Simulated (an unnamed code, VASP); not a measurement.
# SnSe2 in two plane-wave programs

Aim: how closely do two programs agree when they are given the same cell, functional and k mesh? Of the first pair: The structure shown is the start of the unnamed-code relaxation below; VASP solves that cell, so the two are compared at the walk's first step.

Calculated with the unnamed code; plane waves, with VASP 6.6.1 beside it; r2SCAN with D3(BJ).

### Step 1. Set-up

Symmetry: P-3m1, No. 164, trigonal system. Conventional cell: a = 3.740 Å, b = 3.740 Å, c = 6.140 Å, α = 90.00°, β = 90.00°, γ = 120.00°. Se has 3 Sn at 2.68 Å nearest. Nearest to Sn lie 6 Se at 2.68 Å. Farther neighbours and most contacts between anions are not listed.

### Step 2. The unnamed code: relaxation, r2SCAN with D3(BJ)

The unnamed code runs on its default PAW (the set named soft_2) files.

The two programs are compared at the cell with which this relaxation starts, whose forces are those of its first step.

File input.yaml:

```yaml
crystal:
  lattice:
    - [3.74, 0.0, 0.0]
    - [-1.87, 3.2389350102, 0.0]
    - [0.0, 0.0, 6.14]
  atoms:
    - { symbol: Se, position: [0.3333333333, 0.6666666667, 0.0] }
    - { symbol: Sn, position: [0.0, 0.0, 0.2589576547] }
    - { symbol: Se, position: [0.6666666667, 0.3333333333, 0.5179153094] }
kpoints:
  mp_grid: { grid: [8, 8, 4] }
scf:
  occupations: { method: fixed }
  max_iter: 120
hamiltonian:
  xc: r2scan
  dispersion: d3bj
output: {}
relax:
  f_tol: 0.01
  max_steps: 40
  cell: { fix: [a, b, angles] }
```

Started as:

```
$ dft run input.yaml --threads 4 --pin off --max-ram 10240MiB --backend cpu --events-out ev --progress --plain --runs-dir out
```

Numbers of over 12 decimals in the logs are rounded to 6 here.

What it wrote:

```text
Warning: the engine holds no damping parameters fitted to this dispersion correction and functional, so the run takes those fitted to r2scan beside the three-body term, which d3bj leaves out (hamiltonian.dispersion, under Limitations)
Engine: dft, x86_64-unknown-linux-gnu
Pseudopotentials: kind: paw
Pseudopotential: Se, paw, valence charge 16, recommended cutoff 500 eV (meta_gga), Se.paw
Pseudopotential: Sn, paw, valence charge 14, recommended cutoff 500 eV (meta_gga), Sn.paw
Functional definition: r2SCAN
  parameter k0 = 0.174
  parameter k1 = 0.065
  parameter a1 = 4.9479
  exchange = r2scan_x(k0 = k0, k1 = k1, a1 = a1)
  correlation = r2scan_c
Crystal: 3 atoms, lattice volume = 74.378 Å³
Basis set: ecut = 500 eV, 1883 PW (Γ), exchange–correlation on 120×120×180 points (64 copies of the dense FFT grid, shifted against one another)
Bands: 28, of which v1, the nominal top of the filled ones, is band 23 counted from 1 (22 counted from 0)
Symmetry: 12 space group operations
Space group: P-3m1 (ITA 164), of the structure as read, at distance tolerance 4.2e-5 Å
k-points: 35 of 256
Non-local potential: Se, projectors of the file, l = 0: 2, l = 1: 2, l = 2: 3, l = 3: 1
Non-local potential: Sn, projectors of the file, l = 0: 2, l = 1: 2, l = 2: 2, l = 3: 2
PAW form: soft (Blöchl's): semilocal exchange-correlation on the pseudo side does not see the compensation charge
PAW frozen core: Se, regenerated for the run's functional (the file was generated under x = pbe(κ = 0.804, μ = 0.219515), c = pbe(β = 0.066725))
PAW frozen core: Sn, regenerated for the run's functional (the file was generated under x = pbe(κ = 0.804, μ = 0.219515), c = pbe(β = 0.066725))
PAW one-centre angular grid: Se, 590 points (default); XC on 160 Gauss nodes
PAW one-centre angular grid: Sn, 590 points (default); XC on 249 of its mesh's 2787 points in the sphere
Initial density: superposition of atomic densities (neutral atoms: chi_scale 0, normalization atom), corrected by the library's trained network
Initial wavefunctions: pseudopotential atomic-orbital guess
Functional: x = r2scan, c = r2scan; τ floored in thin density (d = 2e-4 eV/Å³)
SCF iter   1: F=—  HF=-16996.594509 eV  |F-HF|=—  |Δ(HF+E_count)|=         —  Δρ=6.69e-3  dr2=5.00e-2  dr2_τ=8.17e-3  ethr=1.77e-3  ⟨swp⟩=5.0  Hψ=3576  notcnv=0  defer=104
preconditioner: auto → Resta (q_TF=auto, 2.518 Å⁻¹)  ε∞=2.7  [insulator: Δε(μ)=0.995 eV  Ē_g=17.048 eV  n_scr=22 (ndim 8)  ℏωp=22.0 eV  f_vac=0.050  ε∞_Penn≈2.7]
SCF iter   2: F=—  HF=-16996.613907 eV  |F-HF|=—  |Δ(HF+E_count)|=   1.94e-2  Δρ=3.18e-3  dr2=5.45e-3  dr2_τ=2.00e-4  ethr=1.09e-4  ⟨swp⟩=3.1  Hψ=2015  notcnv=0  defer=104
SCF iter   3: F=—  HF=-16996.614291 eV  |F-HF|=—  |Δ(HF+E_count)|=   3.84e-4  Δρ=1.20e-3  dr2=7.49e-4  dr2_τ=1.41e-5  ethr=1.19e-5  ⟨swp⟩=2.8  Hψ=1290  notcnv=0  defer=70
automatic band count: iteration 3 solves 27 bands in place of 28: the levels show a gap, and the empty bands left out lie too high to hold charge; the band table lists the bands solved (type scf.n_extra_bands for more)
SCF iter   4: F=—  HF=-16996.614385 eV  |F-HF|=—  |Δ(HF+E_count)|=   9.34e-5  Δρ=2.24e-4  dr2=2.17e-5  dr2_τ=9.63e-7  ethr=1.63e-6  ⟨swp⟩=2.0  Hψ=1285  notcnv=0  defer=70
SCF iter   5: F=—  HF=-16996.614394 eV  |F-HF|=—  |Δ(HF+E_count)|=   8.79e-6  Δρ=6.79e-5  dr2=2.29e-6  dr2_τ=6.20e-8  ethr=4.71e-8  ⟨swp⟩=2.0  Hψ=1680  notcnv=0  defer=2
SCF iter   6: F=-16996.614395 eV  HF=-16996.614395 eV  |F-HF|=1.75e-8  |Δ(HF+E_count)|=   1.59e-6  Δρ=7.98e-6  dr2=4.57e-8  dr2_τ=9.30e-10  ethr=2.17e-10  ⟨swp⟩=3.5  Hψ=3939  notcnv=0
SCF 1 converged in 6 iterations: F = -16996.614395 eV  dr2 = 4.57e-8
  greatest PAW one-centre occupation: 1.000 electrons in one spin orbital (limit 2), on the Se atom at site 2 (counted from 0), in its partial waves of l = 2
relax step   1: F+E_penalty+E_count = -16996.61439512 eV  Δ(F+E_penalty+E_count) = +0.000e0 eV  max|allowed force component| = 5.551e-2 eV/Å  Δτ_max = 0.0000 Å  P = +3.092 GPa  Ω = 74.378 Å³  fix = [a, b, alpha, beta, gamma]  reactions: a +3.881, b +3.881 GPa  (6 SCF iters, dr2 threshold 1.00e-7 eV, accepted)
[...]
relax step   2: F+E_penalty+E_count = -16996.62196202 eV  Δ(F+E_penalty+E_count) = -7.567e-3 eV  max|allowed force component| = 9.185e-2 eV/Å  Δτ_max = 0.0272 Å  P = +1.870 GPa  Ω = 76.553 Å³  energy of the carried Pulay correction = -9.144e-5 eV  fix = [a, b, alpha, beta, gamma]  reactions: a +3.042, b +3.042 GPa  (6 SCF iters, dr2 threshold 3.00e-7 eV, accepted)
[...]
relax step   3: F+E_penalty+E_count = -16996.62236315 eV  Δ(F+E_penalty+E_count) = -4.011e-4 eV  max|allowed force component| = 6.270e-2 eV/Å  Δτ_max = 0.0202 Å  P = +2.316 GPa  Ω = 76.939 Å³  energy of the carried Pulay correction = -1.074e-4 eV  fix = [a, b, alpha, beta, gamma]  reactions: a +3.321, b +3.321 GPa  (5 SCF iters, dr2 threshold 3.00e-7 eV, accepted)
[...]
relax step   4: F+E_penalty+E_count = -16996.62275330 eV  Δ(F+E_penalty+E_count) = -3.902e-4 eV  max|allowed force component| = 1.271e-3 eV/Å  Δτ_max = 0.0087 Å  P = +2.136 GPa  Ω = 76.759 Å³  energy of the carried Pulay correction = -9.995e-5 eV  fix = [a, b, alpha, beta, gamma]  reactions: a +3.207, b +3.207 GPa  (4 SCF iters, dr2 threshold 2.46e-7 eV, accepted)
[...]
relax step   5: F+E_penalty+E_count = -16996.62288579 eV  Δ(F+E_penalty+E_count) = -1.325e-4 eV  max|allowed force component| = 1.018e-3 eV/Å  Δτ_max = 0.0000 Å  P = +2.138 GPa  Ω = 76.759 Å³  fix = [a, b, alpha, beta, gamma]  reactions: a +3.208, b +3.208 GPa  stress off target by 2.12e-3 GPa on what of the cell is left free  SCF on the basis re-selected at this cell (its energy is not comparable with the rows above)  (6 SCF iters)
basis re-selected at this cell: Δ(F+E_penalty+E_count) = -1.325e-4 eV, ΔP = +0.002 GPa vs the last step (what re-selecting the basis moved, of the pressure what is left beyond the Pulay correction that the steps carried, after the strain that the cell walked since its last selection, with what the two solves' SCF thresholds leave and, on support functions, any second-order correction that the steps lacked; it is no measure of the basis error at this ecutwfc). The dense FFT grid was sized anew with the basis: this SCF ran on 30×30×48 points, the steps before it on 30×30×45, so part of this shift can come from that change (see relax.cell in the input reference). [rest of the remark cut]
SCF converged after 6 iterations
Free energy (F): -16996.622886 eV
Harris-Foulkes:  -16996.622886 eV  (|F-HF|=7.28e-12)
Internal energy: -16996.622886 eV  (E = F + TS)
E sigma→0 (E₀):  -16996.622886 eV
Fermi energy:    7.976384 eV
--- Per-component energies (eV) ---
  E_band       = -891.741972
  E_kinetic    = 426.233732
  E_local      = -6080.194999  (includes V_loc(G=0)·N_el)
  E_nonlocal   = -1222.025965
  E_hartree    = 3120.514357
  E_xc         = -570.357882
  E_vxc        = -314.779464  (∫ρ·V_xc dr)
  E_paw        = -8014.942836  (= ΣΔE_a)
  E_vpaw       = 41.299722  (= ΣTr[D̂ρ^β])
  E_aug_tail   = -0.000421  (compensation charges beyond the density's cutoff)
  E_vtau       = 16.696707  (kinetic-family band-sum trace: ∫τ·v_τ [+ j·A + Jᵃ·Aᵃ] dr)
  E_ewald      = -4652.543350
  E_disp       = -0.511303  (pairwise vdW)
  E_core_change = -2.794221  (= ΣΔE_core)
  E_smearing   = -0.000000  (= −TS)
  E_closure    = 0.000000  (closes the sum)
  Σ components = -16996.622886   (vs F -16996.622886, Δ=0.00e0)
--- Forces (eV/Å), atoms counted from 1 ---
  atom   1  Se     0.00000000    -0.00000000     0.00101791
  atom   2  Sn     0.00000000     0.00000000     0.00000000
  atom   3  Se     0.00000000     0.00000000    -0.00101791
  max |Σ_I F_I| component: 1.16e-17 eV/Å
--- Stress (GPa, compression-positive) ---
        3.208094       0.000000       0.000000
        0.000000       3.208094      -0.000000
        0.000000       0.000000      -0.002120
  P = ⅓ Tr σ = 2.1380 GPa (21.380 kbar)
--- Relaxed structure (4 steps of the walk, 4 accepted, 1 SCFs on fresh bases) ---
  F+E_penalty+E_count = -16996.62288579 eV   max|allowed force component| = 1.018e-3 eV/Å   (the final SCF, on the basis selected at the relaxed cell)
  cell:  # Å, volume = 76.7587 Å³
    - [3.740000, 0, 0]
    - [-1.870000, 3.238935, 0]
    - [0, 0, 6.336564]
  atoms:
    - { symbol: Se, position: [0.333333, 0.666667, 0.00630973] }
    - { symbol: Sn, position: [0, 0, 0.258958] }
    - { symbol: Se, position: [0.666667, 0.333333, 0.511606] }
```

It took 9.5 s on 4 threads of AMD EPYC 7R43 (Zen 3), shared host; peak memory 0.69 GiB.

### Step 3. VASP: single point, r2SCAN with D3(BJ), start cell, pair 1

The same cell, functional and mesh now go to VASP, with its own data sets.

Lines of VASP's logs that name or quote its potential files are left out.

File INCAR:

```
SYSTEM = SnSe2
PREC = Accurate
ENCUT = 440
EDIFF = 1E-06
NELM = 120
ISMEAR = 0
SIGMA = 0.01
LREAL = .FALSE.
ALGO = Normal
METAGGA = R2SCAN
IVDW = 12
VDW_S6 = 1
VDW_S8 = 0.78981345
VDW_A1 = 0.49484001
VDW_A2 = 5.73083694
LASPH = .TRUE.
NBANDS = 19
LORBIT = 11
LWAVE = .FALSE.
LCHARG = .FALSE.
ISIF = 2
GGA_COMPAT = .FALSE.
EFERMI = MIDGAP
LMIXTAU = .TRUE.
KPAR = 2
```

File POSCAR:

```
SnSe2
1.0
    3.7400000000      0.0000000000      0.0000000000
   -1.8700000000      3.2389350000      0.0000000000
    0.0000000000      0.0000000000      6.1400000000
Se Sn
2 1
Direct
    0.3333333333      0.6666666667      0.0000000000
    0.6666666667      0.3333333333      0.5179153094
    0.0000000000      0.0000000000      0.2589576547
```

File KPOINTS:

```
Automatic mesh
0
Gamma
8 8 4
0 0 0
```

The projector-augmented-wave data sets are Se and Sn_d (PBE family, release 64).

Started as:

```
$ mpirun -np 2 vasp_std
```

What it wrote:

```text
[banner, memory and clock lines left out]
running    2 mpi-ranks, on    1 nodes
 distrk:  each k-point on    1 cores,    2 groups
 distr:  one band on    1 cores,    1 groups

 POSCAR found type information on POSCAR SeSn
 POSCAR found :  2 types and       3 ions
|                                                                             |
|               ----> ADVICE to this user running VASP <----                  |
|                                                                             |
|     You enforced a specific xc type in the INCAR file but a different       |
|     [... a line on the potential file left out ...]
|     I HOPE YOU KNOW WHAT YOU ARE DOING!                                     |
|                                                                             |

 LDA part: xc-table for (None), standard interpolation
 POSCAR, INCAR and KPOINTS ok, starting setup
 FFT: planning ... GRIDC
 FFT: planning ... GRID_SOFT
 FFT: planning ... GRID
 WAVECAR not read
 entering main loop
       N       E                     dE             d eps       ncg     rms          rms(c)
DAV:   1     0.153176303421E+03    0.15318E+03   -0.11841E+04  1342   0.148E+03
DAV:   2    -0.369389431605E+02   -0.19012E+03   -0.18395E+03  1454   0.367E+02
DAV:   3    -0.583010691326E+02   -0.21362E+02   -0.20974E+02  1638   0.116E+02
DAV:   4    -0.589453621652E+02   -0.64429E+00   -0.64299E+00  1607   0.215E+01
DAV:   5    -0.589580238038E+02   -0.12662E-01   -0.12661E-01  1823   0.319E+00    0.616E+00
DAV:   6    -0.563012149807E+02    0.26568E+01   -0.15348E+00  1727   0.188E+01    0.413E+00
DAV:   7    -0.536162930289E+02    0.26849E+01   -0.74901E-01  1411   0.575E+00    0.137E+00
DAV:   8    -0.544810081844E+02   -0.86472E+00   -0.61733E-01  1360   0.581E+00    0.615E-01
DAV:   9    -0.544499126377E+02    0.31096E-01   -0.14463E-01  1384   0.280E+00    0.378E-01
DAV:  10    -0.545093111849E+02   -0.59399E-01   -0.20540E-02  1375   0.110E+00    0.268E-01
DAV:  11    -0.545439915864E+02   -0.34680E-01   -0.49505E-02  1384   0.178E+00    0.155E-01
DAV:  12    -0.545450660247E+02   -0.10744E-02   -0.46861E-03  1447   0.540E-01    0.116E-01
DAV:  13    -0.545461044767E+02   -0.10385E-02   -0.32757E-04  1435   0.171E-01    0.822E-02
DAV:  14    -0.545473150857E+02   -0.12106E-02   -0.12727E-03  1330   0.317E-01    0.252E-02
DAV:  15    -0.545474571719E+02   -0.14209E-03   -0.29902E-04  1393   0.157E-01    0.220E-02
DAV:  16    -0.545474344532E+02    0.22719E-04   -0.10942E-04  1432   0.892E-02    0.234E-02
DAV:  17    -0.545474495073E+02   -0.15054E-04   -0.65262E-06  1509   0.193E-02    0.189E-02
DAV:  18    -0.545474504456E+02   -0.93829E-06   -0.63310E-07   820   0.964E-03
   1 F= -.55075857E+02 E0= -.55075857E+02  d E =0.000000E+00
```

[end of part 1 of 2]

[Lines on the potential files, build, host, timing and source positions are cut from VASP's logs without a mark.]

[Logs are printed without paths, hosts, clocks, repeated set-up lines and the standing remarks that a program may print on its own settings, such as how far it seeks lower states.]

[Hosts, paths, dates, database ids (printed as entryN), source tags and the programs' standing remarks are cut or masked in the printed files.]

[VASP runs that did not converge can be left out without a line of their own.]
